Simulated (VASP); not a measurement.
# Ag16NO in VASP: single point with PBE

Aim: the single point of Ag16NO with PBE.

Program: VASP 6.6.1. These are calculated values, not measurements. Logs are shortened: lines on timing, memory, paths and dates and some standing lists are left out, and cuts for length are marked.

## (1) The cell of the first run

The cell holds a slab with vacuum, 18 atoms: a = 5.784 Å, b = 5.784 Å, c = 28.501 Å, α = 90.00°, β = 90.00°, γ = 60.00°.

## (2) Single point, PBE

Input file INCAR:

```
SYSTEM = Ag16NO
PREC = Accurate ; ENCUT = 520
EDIFF = 1E-6 ; ISMEAR = -1
SIGMA = 0.1 ; LREAL = Auto
LASPH = .TRUE. ; NELM = 80
ALGO = Normal ; ISIF = 2
LWAVE = .FALSE. ; LCHARG = .FALSE.
LDIPOL = .TRUE. ; IDIPOL = 3
DIPOL = 0.5 0.5 0.466 ; GGA = PE
NBANDS = 108
```

Input file KPOINTS:

```
regular mesh
0
G
  6 6 1
  0 0 0
```

Input file POSCAR:

```
Ag16NO
1.0
    5.7841334702      0.0000000001      0.0000000000
    2.8920667350      5.0092065241      0.0000000000
    0.0000000000      0.0000000000     28.5012412573
Ag N O
16 1 1
Direct
    0.0000000000      0.0000000000      0.3157757207
    0.1666666667      0.1666666667      0.3986269405
    0.3333333333      0.3333333333      0.4822293280
    0.0000000000      0.0000000000      0.5670332058
    0.0000000000      0.5000000000      0.3157757207
    0.1666666667      0.6666666667      0.3986269405
    0.3321728532      0.8339135734      0.4825887256
    0.0001005443      0.4999497278      0.5662914126
    0.5000000000      0.0000000000      0.3157757207
    0.6666666667      0.1666666667      0.3986269405
    0.8339135734      0.3321728532      0.4825887256
    0.4999497278      0.0001005443      0.5662914126
    0.5000000000      0.5000000000      0.3157757207
    0.6666666667      0.6666666667      0.3986269405
    0.8339135734      0.8339135734      0.4825887256
    0.4999497278      0.4999497278      0.5662914126
    0.0000000000      0.0000000000      0.6452594753
    0.0000000000      0.0000000000      0.6861368124
```

Potentials or basis: VASP PAW PBE potentials, release 64 (Ag, N, O).

The run is started by

```bash
cat potpaw_PBE.64/Ag/POTCAR potpaw_PBE.64/N/POTCAR potpaw_PBE.64/O/POTCAR > POTCAR
mpirun -np 1 vasp_std > vasp.out
```

OUTCAR:

```text
SYSTEM = Ag16NO
   PREC = Accurate
   ENCUT = 520
   EDIFF = 1E-6
   ISMEAR = -1
   LREAL = Auto
   LASPH = .TRUE.
   NELM = 80
   ISIF = 2
   GGA = PE

 ion  position               nearest neighbor table
   1  0.000  0.000  0.316-   5 2.89   5 2.89  13 2.89  13 2.89   9 2.89   9 2.89   6 2.89  10 2.89
                             2 2.89
   2  0.167  0.167  0.399-   6 2.89   6 2.89  14 2.89  14 2.89  10 2.89  10 2.89   5 2.89   9 2.89
                             1 2.89   3 2.91   7 2.92  11 2.92
   3  0.333  0.333  0.482-   7 2.89  11 2.89  15 2.89  15 2.89   7 2.89  11 2.89   2 2.91   6 2.91
                            10 2.91  12 2.92  16 2.92   8 2.92
   4  0.000  0.000  0.567-  17 2.23   8 2.89  12 2.89  16 2.89  16 2.89   8 2.89  12 2.89  11 2.93
                            15 2.93   7 2.93
   5  0.000  0.500  0.316-   1 2.89   1 2.89   9 2.89   9 2.89  13 2.89  13 2.89   2 2.89  14 2.89
                             6 2.89
   6  0.167  0.667  0.399-   2 2.89   2 2.89  10 2.89  10 2.89  14 2.89  14 2.89   1 2.89  13 2.89
                             5 2.89   3 2.91   7 2.92  15 2.92
   7  0.332  0.834  0.483-  11 2.88  15 2.88   3 2.89   3 2.89  11 2.90  15 2.90  12 2.91  16 2.91
                             6 2.92   2 2.92  14 2.92   4 2.93
   8  0.000  0.500  0.566-  12 2.89  16 2.89   4 2.89   4 2.89  12 2.89  16 2.89  11 2.91  15 2.91
                             3 2.92
   9  0.500  0.000  0.316-  13 2.89  13 2.89   5 2.89   5 2.89   1 2.89   1 2.89  14 2.89   2 2.89
                            10 2.89
  10  0.667  0.167  0.399-  14 2.89  14 2.89   6 2.89   6 2.89   2 2.89   2 2.89  13 2.89   1 2.89
                             9 2.89   3 2.91  11 2.92  15 2.92
  11  0.834  0.332  0.483-  15 2.88   7 2.88   3 2.89   3 2.89  15 2.90   7 2.90   8 2.91  16 2.91
                            10 2.92   2 2.92  14 2.92   4 2.93
  12  0.500  0.000  0.566-  16 2.89   8 2.89   4 2.89   4 2.89  16 2.89   8 2.89   7 2.91  15 2.91
                             3 2.92
  13  0.500  0.500  0.316-   9 2.89   9 2.89   1 2.89   1 2.89   5 2.89   5 2.89  10 2.89   6 2.89
                            14 2.89
  14  0.667  0.667  0.399-  10 2.89  10 2.89   2 2.89   2 2.89   6 2.89   6 2.89   9 2.89   5 2.89
                            13 2.89  15 2.92  11 2.92   7 2.92
  15  0.834  0.834  0.483-  11 2.88   7 2.88   3 2.89   3 2.89  11 2.90   7 2.90   8 2.91  12 2.91
                            10 2.92   6 2.92  14 2.92   4 2.93
  16  0.500  0.500  0.566-  12 2.89   8 2.89   4 2.89   4 2.89  12 2.89   8 2.89   7 2.91  11 2.91
                             3 2.92
  17  0.000  0.000  0.645-  18 1.17   4 2.23
  18  0.000  0.000  0.686-  17 1.17

  LATTYP: Found a hexagonal cell.
 ALAT       =     5.7841334702
 C/A-ratio  =     4.9274867885

  Lattice vectors:

 A1 = (  -2.8920667350,  -5.0092065241,   0.0000000000)
 A2 = (   5.7841334702,   0.0000000001,   0.0000000000)
 A3 = (   0.0000000000,   0.0000000000,  28.5012412573)

Analysis of symmetry for initial positions (statically):
=====================================================================
 Subroutine PRICEL returns:
[... 160 lines left out ...]
  Thomas-Fermi vector in A             =   2.130033
   LORBIT       =      0    0 simple, 1 ext, 2 COOP (PROOUT), +10 PAW based schemes
   GGA     = PE    functional components
   LHFCALC =     F    Hartree Fock is set to
   AEXX    =    0.0000 exact exchange contribution
   IVDW    =     0    specifies the selected vdW correction
   LEPSILON=     F    determine dielectric tensor
   LRPA    =     F    only Hartree local field effects (RPA)
 non-spin polarized calculation
  energy-cutoff  :      520.00
  volume of cell :      825.79
 maximum number of plane-waves:     22258
 NGX is ok and might be reduce to    48
   NGX = 21   NGY = 21   NGZ =105

 dipolmoment           0.000000      0.000000      0.002157 electrons x Angstroem

 number of electron     186.9999984 magnetization

 dipolmoment           0.000000      0.000000     -0.006406 electrons x Angstroem

 Free energy of the ion-electron system (eV)
  ---------------------------------------------------
  ext. energy  EPLUGINS =         0.00000000
  ---------------------------------------------------
  free energy    TOTEN  =       -53.20920784 eV

  energy without entropy =      -52.92632438  energy(sigma->0) =      -53.06776611

 E-fermi :   0.0363     XC(G=0):  -4.9635

 val. band max:        0.0306667301   @ k =   0.5000   0.1667   0.0000
 cond. band min:       0.0396774050   @ k =   0.3333  -0.0000   0.0000
 fundamental gap:      0.0090106749
 Fermi energy:         0.0362923592

 k-point     1 :       0.0000    0.0000    0.0000
  band No.  band energies     occupation
      1     -26.7528      2.00000
      2     -12.5070      2.00000
      3      -8.2583      2.00000
      4      -8.0799      2.00000
      5      -8.0799      2.00000
      6      -7.2667      2.00000
[... 745 lines left out ...]
    104       3.6357      0.00000
    105       4.0830      0.00000
 [bands above 105 left out]

------------------------ aborting loop because EDIFF is reached ----------------------------------------

 vacuum level on the upper side and lower side of the slab       (xc-potential included)        -0.174        -0.137

  FORCE on cell =-STRESS in cart. coord.  units (eV):
  Direction    XX          YY          ZZ          XY          YZ          ZX
  --------------------------------------------------------------------------------------
  -------------------------------------------------------------------------------------
  Total        2.6375872      2.6375872      2.4759151     -0.0000000      0.0000000      0.0000000
  in kB        5.1173650      5.1173650      4.8036938     -0.0000000      0.0000000      0.0000000
  external PRESSURE =       5.0128079 kB  Pullay stress =       0.0000000 kB

 VOLUME and BASIS-vectors are now :
 -----------------------------------------------------------------------------
  energy-cutoff  :      520.00
  volume of cell :      825.79
      direct lattice vectors                 reciprocal lattice vectors
     5.784133470  0.000000000  0.000000000     0.172886744 -0.099816208  0.000000000
     2.892066735  5.009206524  0.000000000    -0.000000000  0.199632416  0.000000000
     0.000000000  0.000000000 28.501241257     0.000000000  0.000000000  0.035086191

 POSITION                                       TOTAL-FORCE (eV/Angst)
 -----------------------------------------------------------------------------------
      0.00000      0.00000      9.00000         0.000000      0.000000     -0.133439
      1.44603      0.83487     11.36136        -0.005264     -0.003039      0.121281
      2.89207      1.66974     13.74413         0.000000      0.000000      0.002411
      0.00000      0.00000     16.16115         0.000000      0.000000      0.005423
      1.44603      2.50460      9.00000         0.012354     -0.007132     -0.141448
      2.89207      3.33947     11.36136        -0.000000      0.006079      0.121281
[... 10 lines left out ...]
      0.00000      0.00000     18.39070         0.000000      0.000000     -1.285968
      0.00000      0.00000     19.55575         0.000000      0.000000      1.270120
 -----------------------------------------------------------------------------------
    total drift:                                0.000000      0.000000      0.002836

  FREE ENERGIE OF THE ION-ELECTRON SYSTEM (eV)
  ---------------------------------------------------
  free  energy   TOTEN  =       -53.2092078351 eV

  energy  without entropy=      -52.9263243849  energy(sigma->0) =      -53.06776611

 vacuum level on the upper side and lower side of the slab         4.316         4.355
```

OSZICAR:

```text
N       E                     dE             d eps       ncg     rms          rms(c)
DAV:   1     0.125052534010E+04    0.12505E+04   -0.85111E+04  1520   0.148E+03
DAV:   2     0.169270009456E+02   -0.12336E+04   -0.11867E+04  1680   0.323E+02
DAV:   3    -0.545314666075E+02   -0.71458E+02   -0.69221E+02  1704   0.698E+01
DAV:   4    -0.578571838447E+02   -0.33257E+01   -0.27933E+01  1680   0.120E+01
[... 21 lines left out ...]
DAV:  26    -0.532091994960E+02   -0.73729E-05   -0.97530E-07   980   0.322E-03    0.271E-03
DAV:  27    -0.532092037072E+02   -0.42112E-05   -0.39112E-07   968   0.152E-03    0.103E-03
DAV:  28    -0.532092055595E+02   -0.18523E-05   -0.18695E-07   964   0.116E-03    0.752E-04
DAV:  29    -0.532092068486E+02   -0.12891E-05   -0.42784E-08   896   0.513E-04    0.105E-03
DAV:  30    -0.532092078351E+02   -0.98654E-06   -0.78433E-08   908   0.444E-04
   1 F= -.53209208E+02 E0= -.53067766E+02  d E =-.282883E+00
```

stdout:

```text
POSCAR found type information on POSCAR AgN O
 POSCAR found :  3 types and      18 ions
 scaLAPACK will be used
 LDA part: xc-table for (Slater+PW92), standard interpolation
 POSCAR, INCAR and KPOINTS ok, starting setup
 FFT: planning ... GRIDC
 FFT: planning ... GRID_SOFT
 FFT: planning ... GRID
 WAVECAR not read
 entering main loop
```

Run time: 24 min. Hardware: 1 thread of Intel Xeon Platinum 8488C (Sapphire Rapids), shared host; peak memory 1.1 GiB.

What came out:

| Quantity | Value |
| --- | --- |
| Free energy | -53.2092 eV |
| Largest force | 1.286 eV/Å |
| Band gap on the k mesh | zero (an odd number of electrons rules out a gap without spin polarisation) |

Forces on the atoms (eV/Å):
```
Ag   0.000  0.000 -0.133
Ag  -0.005 -0.003  0.121
Ag   0.000  0.000  0.002
Ag   0.000  0.000  0.005
Ag   0.012 -0.007 -0.141
Ag   0.000  0.006  0.121
Ag  -0.002  0.001  0.001
Ag   0.000  0.000 -0.002
Ag   0.000  0.014 -0.141
Ag   0.005 -0.003  0.121
Ag   0.000 -0.002  0.001
Ag   0.000  0.000 -0.002
Ag  -0.012 -0.007 -0.141
Ag   0.000  0.000  0.204
Ag   0.002  0.001  0.001
Ag   0.000  0.000 -0.002
N    0.000  0.000 -1.286
O    0.000  0.000  1.270
```

Caveat: the standard files for N, O and F lose accuracy on very short bonds.
